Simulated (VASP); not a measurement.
MgO (rock salt): the PBEsol highest Γ mode (no LO-TO splitting) against the volume, with the cell scaled uniformly; the unscaled starting cell, not relaxed with PBEsol, is at 9.327 Å³/atom. VASP (PAW), 520 eV cut-off, 13×13×13 Γ-centred mesh, Gaussian smearing of 0.010 eV, potentials Mg O.  Fit ln ω as a straight line in ln V.

```tsv
V (Å³/atom)	ln(ω/cm⁻¹)
8.488	6.1805
8.768	6.1120
9.047	6.0439
9.327	5.9736
9.607	5.9003
9.887	5.8220
```

Fit the rows as the text says and predict the value at 8.208.

The slope is -2.34, a mode Grüneisen parameter of 2.34. The line misses the rows by up to 0.0086 and gives 6.2657 at 8.208. The run gave 6.2479, -0.0178 from the line, so the form doesn't hold that far.

Left out are failed runs and those whose mesh is unfit for this quantity.

The compound is MgO in the rock salt structure. The cell was not relaxed at this level.
